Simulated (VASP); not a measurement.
# Si3GeO8 (C2/m) in VASP: notebook, part 2 of 2

VASP 6.6.1. Earlier steps stand in the parts before.

## Step 4: Relaxation of cell and atoms, LDA

The input, INCAR:

```
  ALGO = Normal
  EDIFF = 1E-6
  EDIFFG = -0.01
  ENCUT = 300
  IBRION = 2
  ISIF = 3
  ISMEAR = 0
  KPAR = 4
  LASPH = T
  LCHARG = F
  LREAL = F
  LWAVE = F
  NELM = 100
  NSW = 40
  PREC = Accurate
  SIGMA = 0.02
```

The input, KPOINTS:

```
k-points
0
Gamma
  4 4 4
```

The input, POSCAR:

```
Si3GeO8
1.0
    4.2136658700      0.0000000000      0.0000000000
    0.0000000000      4.2136658700      2.7469412100
    0.0000000000     -4.2136658700      2.7469412100
Si Ge O
3 1 8
Direct
    0.5000000000      0.0000000000      0.5000000000
    0.5000000000      0.5000000000      0.0000000000
    0.0000000000      0.0000000000      0.0000000000
    0.0000000000      0.5000000000      0.5000000000
    0.6942292300      0.3471146200      0.6528853900
    0.6942292300      0.8471146200      0.1528853800
    0.8057707700      0.3471146200      0.1528853800
    0.8057707700      0.8471146200      0.6528853900
    0.3057707700      0.1528853900      0.8471146200
    0.3057707700      0.6528853900      0.3471146100
    0.1942292300      0.1528853800      0.3471146200
    0.1942292300      0.6528853900      0.8471146200
```

Potentials or basis: VASP PAW LDA potentials, release 64 (Si, Ge_d, O).

Started as:

```sh
$ cat potpaw_LDA.64/Si/POTCAR potpaw_LDA.64/Ge_d/POTCAR potpaw_LDA.64/O/POTCAR > POTCAR
$ mpirun -np 4 vasp_std > vasp.out
```

OUTCAR:

```text
EDIFF = 1E-6
   EDIFFG = -0.01
   ENCUT = 300
   IBRION = 2
   ISIF = 3
   ISMEAR = 0
   LASPH = T
   LREAL = F
   NELM = 100
   NSW = 40
   PREC = Accurate

 ion  position               nearest neighbor table
   1  0.500  0.000  0.500-  10 1.80   6 1.80   9 1.80   5 1.80  11 1.82   8 1.82   2 2.75   2 2.75

   2  0.500  0.500  0.000-   5 1.80   9 1.80  10 1.80   6 1.80   7 1.82  12 1.82   1 2.75   1 2.75

   3  0.000  0.000  0.000-   8 1.80  12 1.80  11 1.80   7 1.80   6 1.82   9 1.82   4 2.75   4 2.75

   4  0.000  0.500  0.500-   7 1.80  11 1.80   8 1.80  12 1.80   5 1.82  10 1.82   3 2.75   3 2.75

   5  0.694  0.347  0.653-   2 1.80   1 1.80   4 1.82
   6  0.694  0.847  0.153-   1 1.80   2 1.80   3 1.82
   7  0.806  0.347  0.153-   3 1.80   4 1.80   2 1.82
   8  0.806  0.847  0.653-   3 1.80   4 1.80   1 1.82
   9  0.306  0.153  0.847-   2 1.80   1 1.80   3 1.82
  10  0.306  0.653  0.347-   1 1.80   2 1.80   4 1.82
  11  0.194  0.153  0.347-   3 1.80   4 1.80   1 1.82
  12  0.194  0.653  0.847-   3 1.80   4 1.80   2 1.82

  LATTYP: Found a base centered orthorhombic cell.
 ALAT       =     5.4938824200
 B/A-ratio  =     1.5339483257
 C/A-ratio  =     0.7669741629

  Lattice vectors:

 A1 = (   0.0000000000,   4.2136658700,   2.7469412100)
 A2 = (   0.0000000000,  -4.2136658700,   2.7469412100)
 A3 = (   4.2136658700,   0.0000000000,   0.0000000000)

Analysis of symmetry for initial positions (statically):
=====================================================================
 Subroutine PRICEL returns:
 Original cell was already a primitive cell.

 Routine SETGRP: Setting up the symmetry group for a
 base centered orthorhombic supercell.

[... 240 lines left out ...]
 fundamental gap:      7.0326713001
 Fermi energy:        15.9793929537

 k-point     1 :       0.0000    0.0000    0.0000
  band No.  band energies     occupation
      1     -12.7617      2.00000
      2     -10.0603      2.00000
      3      -9.9661      2.00000
      4      -8.8050      2.00000
      5      -8.7297      2.00000
      6      -8.6247      2.00000
[... 1202 lines left out ...]
  FREE ENERGIE OF THE ION-ELECTRON SYSTEM (eV)
  ---------------------------------------------------
  free  energy   TOTEN  =      -103.1476519990 eV

  energy  without entropy=     -103.1476519990  energy(sigma->0) =     -103.14765200

[... ionic steps 4 to 14 ...]

--------------------------------------- Ionic step       15  -------------------------------------------

 number of electron      73.9999947 magnetization

------------------------ aborting loop because EDIFF is reached ----------------------------------------
[... 87 lines left out ...]
--------------------------------------- Ionic step       17  -------------------------------------------

 number of electron      73.9999947 magnetization

 Free energy of the ion-electron system (eV)
  ---------------------------------------------------
  ext. energy  EPLUGINS =         0.00000000
  ---------------------------------------------------
  free energy    TOTEN  =      -103.63368399 eV

  energy without entropy =     -103.63368399  energy(sigma->0) =     -103.63368399

 E-fermi :   9.3511     XC(G=0): -13.4157

 val. band max:        9.1877787299   @ k =   0.0000   0.0000   0.0000
 cond. band min:      14.6792249649   @ k =   0.0000   0.0000   0.0000
 fundamental gap:      5.4914462351
 Fermi energy:         9.3510791777

 k-point     1 :       0.0000    0.0000    0.0000
  band No.  band energies     occupation
      1     -15.5203      2.00000
      2     -15.4784      2.00000
      3     -15.1352      2.00000
      4     -15.0455      2.00000
      5     -15.0117      2.00000
      6     -14.1723      2.00000
[... 1156 lines left out ...]
  FREE ENERGIE OF THE ION-ELECTRON SYSTEM (eV)
  ---------------------------------------------------
  free  energy   TOTEN  =      -103.6336839850 eV

  energy  without entropy=     -103.6336839850  energy(sigma->0) =     -103.63368399

 reached required accuracy - stopping structural energy minimisation
```

OSZICAR:

```text
N       E                     dE             d eps       ncg     rms          rms(c)
DAV:   1     0.495556281428E+03    0.49556E+03   -0.28528E+04  2944   0.207E+03
DAV:   2    -0.433334796552E+02   -0.53889E+03   -0.51825E+03  2508   0.612E+02
DAV:   3    -0.106328526199E+03   -0.62995E+02   -0.62607E+02  2508   0.136E+02
[... 152 lines left out ...]
       N       E                     dE             d eps       ncg     rms          rms(c)
DAV:   1    -0.103633687933E+03   -0.71011E-05   -0.62473E-04  2288   0.186E-01    0.174E-02
DAV:   2    -0.103633685167E+03    0.27655E-05   -0.22398E-05  2916   0.356E-02    0.757E-03
DAV:   3    -0.103633684030E+03    0.11375E-05   -0.18623E-06  1488   0.199E-02    0.226E-03
DAV:   4    -0.103633683985E+03    0.44905E-07   -0.93641E-07  1136   0.686E-03
  17 F= -.10363368E+03 E0= -.10363368E+03  d E =-.417112E-04
```

CONTCAR:

```text
Si3GeO8
   1.00000000000000
     4.0415707377935739    0.0073892621763262    0.0000000000000000
     0.0074017352660643    4.0356310157766302    2.6499039099946606
    -0.0074017352660643   -4.0356310157766302    2.6499039099946606
  Si              Ge              O
     3     1     8
Direct
     0.5000000000000000    0.0000000000000000    0.5000000000000000
     0.5000000000000000    0.5000000000000000    0.0000000000000000
     0.0000000000000000    0.0000000000000000    0.0000000000000000
     0.0000000000000000    0.5000000000000000    0.5000000000000000
     0.6808198495157303    0.3482149617622208    0.6517850482377799
     0.7044920639646814    0.8455474968434565    0.1544525031565434
     0.7978591638622673    0.3381189009637622    0.1366334349498909
     0.7978591638622673    0.8633665650501090    0.6618811090362383
     0.2955079360353187    0.1544525131565442    0.8455474968434565
     0.3191801504842700    0.6517850482377799    0.3482149517622199
     0.2021408361377327    0.1366334349498909    0.3381189009637622
     0.2021408361377327    0.6618811090362383    0.8633665650501091

  0.00000000E+00  0.00000000E+00  0.00000000E+00
  0.00000000E+00  0.00000000E+00  0.00000000E+00
  0.00000000E+00  0.00000000E+00  0.00000000E+00
  0.00000000E+00  0.00000000E+00  0.00000000E+00
  0.00000000E+00  0.00000000E+00  0.00000000E+00
  0.00000000E+00  0.00000000E+00  0.00000000E+00
  0.00000000E+00  0.00000000E+00  0.00000000E+00
  0.00000000E+00  0.00000000E+00  0.00000000E+00
  0.00000000E+00  0.00000000E+00  0.00000000E+00
  0.00000000E+00  0.00000000E+00  0.00000000E+00
  0.00000000E+00  0.00000000E+00  0.00000000E+00
  0.00000000E+00  0.00000000E+00  0.00000000E+00
```

Run time: 1.9 min. Hardware: 4 MPI ranks of Intel Xeon Platinum 8488C (Sapphire Rapids), shared host; peak memory 0.15 GiB.

The run converged, but a check on its numbers failed (symmetry, net force, bounds or a known fault of this set-up), so they aren't taken as properties of the crystal.

Caveat: the cutoff lies under the usual one of these potentials, so the numbers hold a large basis-set error.
